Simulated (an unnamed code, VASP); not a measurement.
## BP (F-43m): VASP beside the unnamed code

One calculation is typed for both programs; each brings its own data sets. How far apart do they land? The cell is taken from a series of runs on this material, whose earlier steps may have relaxed, scaled, displaced or heated it; both programs get it as it stands.

Program: the unnamed code. Level of theory: plane waves, with VASP 6.6.1 beside it; HSE06. Results are calculated unless marked as measured.

## 1. The starting structure

The structure is cubic, space group F-43m (No. 216). Conventional cell: a = 4.548 Å, b = 4.548 Å, c = 4.548 Å, α = 90.00°, β = 90.00°, γ = 90.00°. Nearest to B lie 4 P at 1.97 Å. P has 4 B at 1.97 Å nearest. Farther neighbours are not listed.

As a file:

```cif
data_structure
_symmetry_space_group_name_H-M 'P 1'
_symmetry_Int_Tables_number 1
_cell_length_a 4.5484
_cell_length_b 4.5484
_cell_length_c 4.5484
_cell_angle_alpha 90.000
_cell_angle_beta 90.000
_cell_angle_gamma 90.000
_cell_volume 94.10
loop_
_atom_site_label
_atom_site_type_symbol
_atom_site_fract_x
_atom_site_fract_y
_atom_site_fract_z
_atom_site_occupancy
B1 B 0.00000 0.00000 0.00000 1
B2 B 0.00000 0.50000 0.50000 1
B3 B 0.50000 0.00000 0.50000 1
B4 B 0.50000 0.50000 0.00000 1
P5 P 0.25000 0.25000 0.75000 1
P6 P 0.25000 0.75000 0.25000 1
P7 P 0.75000 0.25000 0.25000 1
P8 P 0.75000 0.75000 0.75000 1
```

## 2. VASP: single point, HSE06

A single point takes one fixed geometry, so differences don't come from the geometry; what else differs is listed under the comparison.

Lines of VASP's logs that name or quote its potential files are left out.

The run reads the wave functions of an earlier VASP run, which isn't shown here.

The input, INCAR:

```
SYSTEM = BP
PREC = Accurate
ENCUT = 420
EDIFF = 1E-06
NELM = 100
ISMEAR = -1
SIGMA = 0.01
LREAL = .FALSE.
ALGO = Normal
LHFCALC = .TRUE.
AEXX = 0.25
GGA = PE
HFSCREEN = 0.208
LASPH = .TRUE.
NBANDS = 24
PRECFOCK = Fast
LORBIT = 11
LWAVE = .FALSE.
LCHARG = .FALSE.
ISIF = 2
```

The input, POSCAR:

```
BP
1.0
    4.5484046900      0.0000000000      0.0000000000
    0.0000000000      0.0000000000     -4.5484046900
    0.0000000000      4.5484046900      0.0000000000
B P
4 4
Direct
    0.0000000000      0.0000000000      0.0000000000
    0.0000000000      0.5000000000      0.5000000000
    0.5000000000      0.0000000000      0.5000000000
    0.5000000000      0.5000000000      0.0000000000
    0.2500000000      0.2500000000      0.7500000000
    0.2500000000      0.7500000000      0.2500000000
    0.7500000000      0.2500000000      0.2500000000
    0.7500000000      0.7500000000      0.7500000000
```

The input, KPOINTS:

```
Automatic mesh
0
Gamma
2 2 2
0 0 0
```

The projector-augmented-wave data sets are B and P (PBE family, release 64).

Launch:

```sh
export OMP_NUM_THREADS=3
mpirun -np 1 vasp_std
```

Numbers of over 12 decimals in the logs are rounded to 6 here.

Output:

```text
[banner, memory and clock lines left out]
running    1 mpi-ranks, on    1 nodes
 distrk:  each k-point on    1 cores,    1 groups
 distr:  one band on    1 cores,    1 groups
 Offloading initialized ...    1 GPUs detected
 POSCAR found type information on POSCAR B P
 POSCAR found :  2 types and       8 ions
 LDA part: xc-table for (Slater+PW92), standard interpolation
 found WAVECAR, reading the header
 POSCAR, INCAR and KPOINTS ok, starting setup
 FFT: planning ... GRIDC
 FFT: planning ... GRID_SOFT
 FFT: planning ... GRID
 reading WAVECAR
 the WAVECAR file was read successfully
 initial charge from wavefunction
 entering main loop
       N       E                     dE             d eps       ncg     rms          rms(c)
DAV:   1    -0.586256893117E+02   -0.58626E+02   -0.93869E-01   192   0.575E+00    0.321E+00
DAV:   2    -0.586335393555E+02   -0.78500E-02   -0.29746E-02   216   0.837E-01    0.216E+00
DAV:   3    -0.586323910817E+02    0.11483E-02   -0.11215E-03   216   0.184E-01    0.125E+00
DAV:   4    -0.586318871918E+02    0.50389E-03   -0.20124E-04   208   0.896E-02    0.701E-01
DAV:   5    -0.586317119639E+02    0.17523E-03   -0.53420E-05   216   0.477E-02    0.391E-01
DAV:   6    -0.586316517340E+02    0.60230E-04   -0.18248E-05   208   0.275E-02    0.216E-01
DAV:   7    -0.586316312978E+02    0.20436E-04   -0.60788E-06   200   0.157E-02    0.119E-01
DAV:   8    -0.586316241586E+02    0.71392E-05   -0.19355E-06   112   0.948E-03    0.667E-02
DAV:   9    -0.586316218459E+02    0.23127E-05   -0.82825E-07   112   0.557E-03    0.365E-02
DAV:  10    -0.586316210136E+02    0.83223E-06   -0.26933E-07   112   0.330E-03
   1 F= -.58631621E+02 E0= -.58631621E+02  d E =-.218829E-10
```

Hardware: 1 × NVIDIA H100 80GB HBM3 (shared with other runs) with 1 MPI rank × 3 threads of AMD EPYC 7R13 (Zen 3), shared host.

From OUTCAR (step 2):

```text
ion  position               nearest neighbor table
   1  0.000  0.000  0.000-   5 1.97   6 1.97   7 1.97   8 1.97
   2  0.000  0.500  0.500-   5 1.97   6 1.97   7 1.97   8 1.97
   3  0.500  0.000  0.500-   5 1.97   6 1.97   7 1.97   8 1.97
   4  0.500  0.500  0.000-   5 1.97   6 1.97   7 1.97   8 1.97
   5  0.250  0.250  0.750-   1 1.97   2 1.97   3 1.97   4 1.97
   6  0.250  0.750  0.250-   1 1.97   2 1.97   3 1.97   4 1.97
   7  0.750  0.250  0.250-   1 1.97   2 1.97   3 1.97   4 1.97
   8  0.750  0.750  0.750-   1 1.97   2 1.97   3 1.97   4 1.97

  LATTYP: Found a simple cubic cell.
 ALAT       =     4.5484046900

 Subroutine GETGRP returns: Found 24 space group operations
 (whereof 24 operations were pure point group operations)

The static configuration has the point symmetry T_d .

 Found      4 irreducible k-points:

   k-points           NKPTS =      4   k-points in BZ     NKDIM =      8   number of bands    NBANDS=     24

   dimension x,y,z NGX =    30 NGY =   30 NGZ =   30
   dimension x,y,z NGXF=    60 NGYF=   60 NGZF=   60

   ENCUT  =  420.0 eV  30.87 Ry    5.56 a.u.   7.60  7.60  7.60*2*pi/ulx,y,z

   NELECT =      32.0000    total number of electrons

 k-points in reciprocal lattice and weights: Automatic mesh
   0.00000000  0.00000000  0.00000000       0.125
   0.50000000  0.00000000  0.00000000       0.375
   0.50000000  0.50000000  0.00000000       0.375
   0.50000000  0.50000000  0.50000000       0.125

  exchange ACFDT corr.  =         0.00000000  see jH, gK, PRB 81, 115126

 average (electrostatic) potential at core
       1 -21.7892       2 -21.7892       3 -21.7892       4 -21.7892       5 -77.8103
       6 -77.8103       7 -77.8103       8 -77.8103

 E-fermi :   7.1416

 k-point     1 :       0.0000    0.0000    0.0000
  band No.  band energies     occupation
    ...
     12       2.4385      2.00000
     13       2.4385      2.00000
     14       6.9133      2.00000
     15       6.9133      2.00000
     16       6.9133      2.00000
     17       9.0483      0.00000
     18       9.0483      0.00000
     19       9.0483      0.00000
     20       9.3882      0.00000
     21       9.3882      0.00000
    ...

 k-point     2 :       0.5000    0.0000    0.0000
  band No.  band energies     occupation
    ...
     12       2.8610      2.00000
     13       3.9792      2.00000
     14       3.9792      2.00000
     15       3.9792      2.00000
     16       3.9792      2.00000
     17       9.5882      0.00000
     18       9.5882      0.00000
     19      12.8641      0.00000
     20      12.8641      0.00000
     21      13.2919      0.00000
    ...

 k-point     3 :       0.5000    0.5000    0.0000
  band No.  band energies     occupation
    ...
     12       1.2755      2.00000
     13       4.8225      2.00000
     14       4.8225      2.00000
     15       4.8225      2.00000
     16       4.8225      2.00000
     17      11.7546      0.00000
     18      11.7546      0.00000
     19      11.7546      0.00000
     20      11.7546      0.00000
     21      14.5346      0.00000
    ...

  Total       -1.0670875     -1.0670875     -1.0670875     -0.0000000     -0.0000000      0.0000000
  in kB      -18.1690952    -18.1690952    -18.1690952     -0.0000000     -0.0000000      0.0000000
  external PRESSURE =     -18.1690952 kB  Pullay stress =       0.0000000 kB

  energy-cutoff  :      420.00
  volume of cell :       94.10
      direct lattice vectors                 reciprocal lattice vectors
     4.548404690  0.000000000  0.000000000     0.219857306 -0.000000000  0.000000000
     0.000000000  0.000000000 -4.548404690     0.000000000  0.000000000 -0.219857306
     0.000000000  4.548404690  0.000000000    -0.000000000  0.219857306  0.000000000

 POSITION                                       TOTAL-FORCE (eV/Angst)
 -----------------------------------------------------------------------------------
      0.00000      0.00000      0.00000         0.000000     -0.000000     -0.000000
      0.00000      2.27420     -2.27420        -0.000000     -0.000000     -0.000000
      2.27420      2.27420      0.00000        -0.000000     -0.000000     -0.000000
      2.27420      0.00000     -2.27420        -0.000000     -0.000000     -0.000000
      1.13710      3.41130     -1.13710         0.000000      0.000000      0.000000
      1.13710      1.13710     -3.41130         0.000000      0.000000      0.000000
      3.41130      1.13710     -1.13710        -0.000000      0.000000      0.000000
      3.41130      3.41130     -3.41130         0.000000      0.000000      0.000000
 -----------------------------------------------------------------------------------
    total drift:                               -0.000018     -0.000010     -0.000011

  FREE ENERGIE OF THE ION-ELECTRON SYSTEM (eV)
  ---------------------------------------------------
  free  energy   TOTEN  =       -58.6316210136 eV

  energy  without entropy=      -58.6316210136  energy(sigma->0) =      -58.63162101

 total charge
# of ion       s       p       d       tot
------------------------------------------
    1        0.656   1.281   0.000   1.937
    2        0.656   1.281   0.000   1.937
    3        0.656   1.281   0.000   1.937
    4        0.656   1.281   0.000   1.937
    5        0.983   1.603   0.000   2.586
    6        0.983   1.603   0.000   2.586
    7        0.983   1.603   0.000   2.586
    8        0.983   1.603   0.000   2.586
--------------------------------------------------
tot          6.556  11.536   0.000  18.092

[... 1 further part left out ...]
```

The run ends at a pressure of -1.82 GPa.

## 3. The unnamed code: single point, HSE06

The unnamed code runs on its default PAW (the set named soft_2) files.

The same cell, functional, mesh and smearing now go to the unnamed code.

The input, input.yaml:

```yaml
crystal:
  lattice:
    - [4.54840469, 0.0, 0.0]
    - [0.0, 0.0, -4.54840469]
    - [0.0, 4.54840469, 0.0]
  atoms:
    - { symbol: B, position: [0.0, 0.0, 0.0] }
    - { symbol: B, position: [0.0, 0.5, 0.5] }
    - { symbol: B, position: [0.5, 0.0, 0.5] }
    - { symbol: B, position: [0.5, 0.5, 0.0] }
    - { symbol: P, position: [0.25, 0.25, 0.75] }
    - { symbol: P, position: [0.25, 0.75, 0.25] }
    - { symbol: P, position: [0.75, 0.25, 0.25] }
    - { symbol: P, position: [0.75, 0.75, 0.75] }
basis:
  ecutwfc: 420.0
  ecutrho_ratio: 4
  xc_grid: 2
  fft_grid_basis: typed
  precision: f64
kpoints:
  mp_grid: { grid: [2, 2, 2] }
  band_path: { path: [VBM, CBM], npoints: 1 }
hamiltonian:
  xc: hse06
  pseudopotentials: { kind: paw }
scf:
  max_iter: 100
  occupations: { method: fermi_dirac, width: 0.01 }
output:
  forces: true
checkpoint:
  write: "../host.point.run"
  compress: false
  write_wavefunctions: true
  write_every: 100000
```

Launch:

```sh
dft run input.yaml --threads 4 --pin off --max-ram 11304MiB --backend cpu --events-out ev --progress --plain --runs-dir out
```

Output:

```text
exact exchange: scf.exx.singularity resolves to wigner_seitz, which cuts the screened interaction at the faces of the exchange supercell's Wigner-Seitz cell, so that each pair interacts once, at the shortest of its separations (the periodic images that this leaves out come, for a point-like exchange hole, to about 0.018 eV on a filled level). The cut falls within the interaction's reach, and what an exchange supercel [...]
Engine: dft, aarch64-unknown-linux-gnu
Pseudopotentials: kind: paw
Pseudopotential: B, paw, valence charge 3, recommended cutoff 420 eV (normal), B.paw
Pseudopotential: P, paw, valence charge 5, recommended cutoff 420 eV (normal), P.paw
Functional definition: HSE06
  parameter a = 0.25
  parameter omega = 0.11/bohr
  exchange = pbe_x - a*pbe_x_sr(omega) + a*exact_x_sr(omega)
  correlation = pbe_c
Crystal: 8 atoms, lattice volume = 94.097 Å³
Basis set: ecut = 420 eV, 1839 PW (Γ), exchange–correlation on 64×64×64 points (8 copies of the dense FFT grid, shifted against one another)
Bands: 24, of which v1, the nominal top of the filled ones, is band 16 counted from 1 (15 counted from 0)
Symmetry: 96 space group operations
Space group: F-43m (ITA 216), of the structure as read, at distance tolerance 4.5e-5 Å
k-points: 4 of 8
Non-local potential: B, projectors of the file, l = 0: 2, l = 1: 2, l = 2: 1
Non-local potential: P, projectors of the file, l = 0: 2, l = 1: 2, l = 2: 2
PAW form: soft (Blöchl's): semilocal exchange-correlation on the pseudo side does not see the compensation charge
PAW frozen core: B, regenerated for the run's functional, and the local potential with it (the file was generated under x = pbe(κ = 0.804, μ = 0.219515), c = pbe(β = 0.066725))
PAW frozen core: P, regenerated for the run's functional, and the local potential with it (the file was generated under x = pbe(κ = 0.804, μ = 0.219515), c = pbe(β = 0.066725))
PAW one-centre angular grid: B, 110 points (default); XC on 64 Gauss nodes
PAW one-centre angular grid: P, 110 points (default); XC on 64 Gauss nodes
Initial density: superposition of atomic densities (neutral atoms: chi_scale 0, normalization atom), corrected by the library's trained network
Initial wavefunctions: pseudopotential atomic-orbital guess
Functional: x = pbe(κ = 0.804, μ = 0.219515), c = pbe(β = 0.066725), warm-up for x = pbe(κ = 0.804, μ = 0.219515) + 0.25 (exact − pbe) at short range (hse, ω = 0.207870 Å⁻¹), c = pbe(β = 0.066725); HSE06 as pw.x's `hse` composes it (authors' and Libxc's form: `xc: wpbeh`)
SCF iter   1: F=—  HF=-3648.935580 eV  |F-HF|=—  |Δ(HF+E_count)|=         —  Δρ=2.75e-3  dr2=7.44e-3  ethr=1.77e-3  ⟨swp⟩=8.8  Hψ=508  notcnv=0
preconditioner: auto → none  [insulator: Δε(μ)=1.339 eV  Ē_g=10.888 eV  σ=0.010 eV  W_gap=1.00  n_scr=18 (ndim 8)  ℏωp=21.7 eV  f_vac=0.000  D(μ)=0.00/eV (n_scr^D=0)]
SCF iter   2: F=—  HF=-3648.934292 eV  |F-HF|=—  |Δ(HF+E_count)|=   1.29e-3  Δρ=1.09e-3  dr2=9.86e-4  ethr=2.33e-5  ⟨swp⟩=4.2  Hψ=261  notcnv=0
iter 3 solved again at ethr=1.01e-7 eV; its pass at ethr=3.08e-6 eV (dr2=3.24e-5 eV) is discarded
SCF iter   3: F=-3648.934208 eV  HF=-3648.934213 eV  |F-HF|=4.69e-6  |Δ(HF+E_count)|=   7.91e-5  Δρ=2.08e-4  dr2=3.30e-5  ethr=1.01e-7  ⟨swp⟩=3.8  Hψ=379  notcnv=0
SCF 1 stopped early in 3 iterations: F = -3648.934208 eV  dr2 = 3.30e-5
  greatest PAW one-centre occupation: 0.770 electrons in one spin orbital (limit 2), on the P atom at site 7 (counted from 0), in its partial waves of l = 0
Initial density: handed on by an earlier stage of this run
Initial wavefunctions: those handed on with the density
Functional: x = pbe(κ = 0.804, μ = 0.219515) + 0.25 (exact − pbe) at short range (hse, ω = 0.207870 Å⁻¹), c = pbe(β = 0.066725); HSE06 as pw.x's `hse` composes it (authors' and Libxc's form: `xc: wpbeh`)
Exchange kernel: α = 0.2500, screened, ω = 0.2079 Å⁻¹, Wigner–Seitz truncation, v(0) = 855.9986 eV·Å³, q-mesh 2×2×2, nearest image of the exchange supercell L = 9.10 Å, pair-density grid 20×20×20, without the augmentation charges, whose exchange is taken in its separable form by FFT convolution over the k-point mesh (sized by the pseudopotential files, 32×32×32 at the most), smooth part of the exact exchange by density-matrix convolution
Frozen-core exchange: fock
SCF iter   1: F=—  HF=-3651.721278 eV  |F-HF|=—  |Δ(HF+E_count)|=         —  Δρ=4.43e-3  dr2=1.04e-2  ethr=1.03e-6  ⟨swp⟩=6.8  Hψ=507  notcnv=0
preconditioner: auto → none  [insulator: Δε(μ)=2.074 eV  Ē_g=12.525 eV  σ=0.010 eV  W_gap=1.00  n_scr=18 (ndim 8)  ℏωp=21.7 eV  f_vac=0.000  D(μ)=0.00/eV (n_scr^D=0)]
SCF iter   2: F=—  HF=-3651.717126 eV  |F-HF|=—  |Δ(HF+E_count)|=   4.15e-3  Δρ=1.99e-3  dr2=2.39e-3  ethr=1.03e-6  ⟨swp⟩=3.2  Hψ=268  notcnv=0
SCF iter   3: F=—  HF=-3651.726023 eV  |F-HF|=—  |Δ(HF+E_count)|=   8.90e-3  Δρ=6.60e-4  dr2=2.21e-4  ethr=1.03e-6  ⟨swp⟩=4.2  Hψ=305  notcnv=0
SCF iter   4: F=—  HF=-3651.725947 eV  |F-HF|=—  |Δ(HF+E_count)|=   7.66e-5  Δρ=8.48e-5  dr2=2.01e-5  ethr=6.47e-7  ⟨swp⟩=2.8  Hψ=169  notcnv=0
SCF iter   5: F=-3651.726139 eV  HF=-3651.726143 eV  |F-HF|=3.83e-6  |Δ(HF+E_count)|=   1.96e-4  Δρ=1.02e-4  dr2=7.00e-6  ethr=1.35e-8  ⟨swp⟩=4.2  Hψ=266  notcnv=0
SCF 2 stopped early in 5 iterations: F = -3651.726139 eV  dr2 = 7.00e-6
  greatest PAW one-centre occupation: 0.767 electrons in one spin orbital (limit 2), on the P atom at site 7 (counted from 0), in its partial waves of l = 0
hybrid outer 1: dexx = +1.141e-2 eV, tail = 2.15e-5 eV
Exchange kernel: α = 0.2500, screened, ω = 0.2079 Å⁻¹, Wigner–Seitz truncation, v(0) = 855.9986 eV·Å³, q-mesh 2×2×2, nearest image of the exchange supercell L = 9.10 Å, pair-density grid 20×20×20, without the augmentation charges, whose exchange is taken in its separable form by FFT convolution over the k-point mesh (sized by the pseudopotential files, 32×32×32 at the most), smooth part of the exact exchange by density-matrix convolution
Frozen-core exchange: fock
SCF iter   1: F=—  HF=-3651.726104 eV  |F-HF|=—  |Δ(HF+E_count)|=         —  Δρ=2.63e-5  dr2=7.41e-7  ethr=3.36e-7  ⟨swp⟩=3.2  Hψ=223  notcnv=0
preconditioner: auto → none  [insulator: Δε(μ)=2.117 eV  Ē_g=12.541 eV  σ=0.010 eV  W_gap=1.00  n_scr=18 (ndim 8)  ℏωp=21.7 eV  f_vac=0.000  D(μ)=0.00/eV (n_scr^D=0)]
SCF iter   2: F=-3651.726104 eV  HF=-3651.726104 eV  |F-HF|=3.93e-9  |Δ(HF+E_count)|=   1.97e-7  Δρ=5.29e-6  dr2=2.84e-8  ethr=2.26e-9  ⟨swp⟩=3.2  Hψ=224  notcnv=0
SCF 3 converged in 2 iterations: F = -3651.726104 eV  dr2 = 2.84e-8
  Residual-converged pass: ⟨swp⟩=3.0  Hψ=200  notcnv=0  max |occ|·‖R‖ = 6.7e-6 eV (tolerance 6.7e-6 eV)  dr2=2.84e-8  dr2_onsite=5.59e-10  max |Δocc| = 0.0e0
hybrid outer 2: dexx = +1.531e-7 eV, tail = 5.92e-8 eV, Δε = 1.85e-3 eV (about 1.75e-4 eV left of the loop's levels)
NSCF: frozen V_eff on 20 k-points
NSCF: frozen V_eff on 20 k-points
[...]
hybrid SCF converged: 2 outer / 7 inner (+3 warm-up), last move |dexx| = 1.53e-7 eV, tail = 5.92e-8 eV
Stability not checked: this state was not tested for a lower state beside it, because the functional holds exact exchange (a hybrid, or Hartree-Fock), whose exchange loop this test does not read (fock_operator; see scf.lower_state_search)
Free energy (F): -3651.726104 eV
Frozen-core exchange: fock
Harris-Foulkes:  -3651.726104 eV  (|F-HF|=3.93e-9)
Internal energy: -3651.726104 eV  (E = F + TS)
E sigma→0 (E₀):  -3651.726104 eV
Fermi energy:    9.817551 eV
--- Per-component energies (eV) ---
  E_band       = 53.771767
  E_kinetic    = 487.758011
  E_local      = -272.255688  (includes V_loc(G=0)·N_el)
  E_nonlocal   = 176.414944
  E_hartree    = 69.582027
  E_xc         = -309.785343
  E_vxc        = -326.237207  (∫ρ·V_xc dr)
  E_exx        = -55.026428  (= α·E_x^exact, valence–valence)
  E_paw        = -2608.707028  (= ΣΔE_a)
  E_vpaw       = -41.019497  (= ΣTr[D̂ρ^β])
  E_aug_tail   = 0.000002  (compensation charges beyond the density's cutoff)
  E_ewald      = -1139.353771
  E_core_change = -0.352834  (= ΣΔE_core)
  E_smearing   = -0.000000  (= −TS)
  E_closure    = 0.000005  (closes the sum)
  Σ components = -3651.726104   (vs F -3651.726104, Δ=4.55e-13)
--- Forces (eV/Å), atoms counted from 1 ---
  atom   1  B     -0.00000000    -0.00000000    -0.00000000
  atom   2  B     -0.00000000    -0.00000000    -0.00000000
  atom   3  B      0.00000000    -0.00000000     0.00000000
  atom   4  B      0.00000000    -0.00000000     0.00000000
  atom   5  P     -0.00000000     0.00000000     0.00000000
  atom   6  P     -0.00000000     0.00000000     0.00000000
  atom   7  P     -0.00000000     0.00000000     0.00000000
  atom   8  P     -0.00000000     0.00000000     0.00000000
  max |Σ_I F_I| component: 2.65e-22 eV/Å
--- Band table (eV) ---
  k-point 0: bands = [... 12 lower, 4.2758, 8.7588, 8.7588, 8.7588, 10.8763, 10.8763, 10.8763, 11.2135, ... 1 higher]
  k-point 1: bands = [... 12 lower, 5.8221, 5.8221, 5.8221, 5.8221, 11.4158, 11.4158, 14.6803, 14.6803, ... 1 higher]
  k-point 2: bands = [... 12 lower, 6.6646, 6.6646, 6.6646, 6.6646, 13.5781, 13.5781, 13.5781, 13.5781, ... 1 higher]
  k-point 3: bands = [... 12 lower, 6.8470, 6.8470, 6.8470, 6.8470, 13.5097, 13.5097, 13.5097, 13.5097, ... 1 higher]
  guard bands above this table: 3 of the run's 24 bands. The solve was not asked for them (output.publish_guard_bands: true or output.eigenvalues: true publishes all)
```

Elapsed: 73 s, on 4 threads of Arm Neoverse V2, shared host; peak memory 0.76 GiB.

## 4. Comparison

Known differences besides the potentials themselves: exact exchange at q = 0 is treated differently, which shows on coarse meshes; VASP keeps PBE cores, the unnamed code makes them for the functional; VASP takes a coarser grid for exact exchange (PRECFOCK = Fast). Total energies have different zeros and are not compared.

The two programs side by side:

| quantity | unnamed code | VASP | difference |
| --- | --- | --- | --- |
| gap on the k mesh (eV) | 2.117 | 2.135 | -0.018 |

A gap on the mesh is an upper bound, since the band edges may lie between its points.

## 5. What came out

```json
{"difference in gap on the k mesh (single point, HSE06)": "-0.018 eV"}
```

In words: The difference in gap on the k mesh is -0.018 eV (single point, HSE06), within the 0.08 eV picked in this series as the mark of a large difference. Such differences can come from data sets, numerical settings and the points named under the comparisons, not from the functional's error against experiment.

[Lines on the potential files, build, host, timing and source positions are cut from VASP's logs without a mark.]

[Logs are printed without paths, hosts, clocks, repeated set-up lines and the standing remarks that a program may print on its own settings, such as how far it seeks lower states.]

[Hosts, paths, dates, database ids (printed as entryN), source tags and the programs' standing remarks are cut or masked in the printed files.]

[VASP runs that did not converge can be left out without a line of their own.]
